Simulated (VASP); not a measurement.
Method: PBE GGA, VASP's PBE PAW potentials (set 64) (plane waves; VASP).

A VASP calculation is set up with these files.

File KPOINTS:
```
kpoints
0
Gamma
 7 7 7
0 0 0
```

### POSCAR
```
Sb2Te3
1
   10.4869300462    -2.1668318137     0.0099972948
   10.4869300462     2.1668318137     0.0099972948
   10.0356634302     0.0000000000     3.7358310217
Sb Te
2 3
Direct
  0.3969640654   0.3969640654   0.3969640654
  0.6030359346   0.6030359346   0.6030359346
  0.0000000000   0.0000000000   1.0000000000
  0.2149998182   0.2149998182   0.2149998182
  0.7850001818   0.7850001818   0.7850001818
```

### INCAR
```
! general
SYSTEM  = Sb2Te3
PREC    = Accurate
ENCUT   = 400
LREAL   = F
LASPH   = T

! electronic loop
EDIFF   = 1E-7
NELM    = 100
ALGO    = Normal
LMAXMIX = 4

! smearing
ISMEAR  = -5

! functional
GGA     = PE

! ions
ISIF    = 2

! output
LWAVE   = F
LCHARG  = T
LORBIT  = 11
NEDOS   = 601

! other
LEFG    = T
```

POTCAR, in this order: Sb Te (PBE.64 set). Program: vasp_std.

**Question.** What will the output report for the number of irreducible k-points (NKPTS), number of bands (NBANDS), largest plane-wave count, number of space-group operations, FFT grid (NGX, NGY, NGZ)?

**Answer.** 
```json
{
 "number of irreducible k-points (NKPTS)": "44",
 "number of bands (NBANDS)": "18",
 "largest_plane_wave_count": "3098",
 "number_of_space_group_operations": "12",
 "FFT grid (NGX, NGY, NGZ)": "70 × 70 × 70"
}
```

The compound is Sb2Te3 in the tetradymite structure. It was relaxed first, which changed the volume by +6 %.
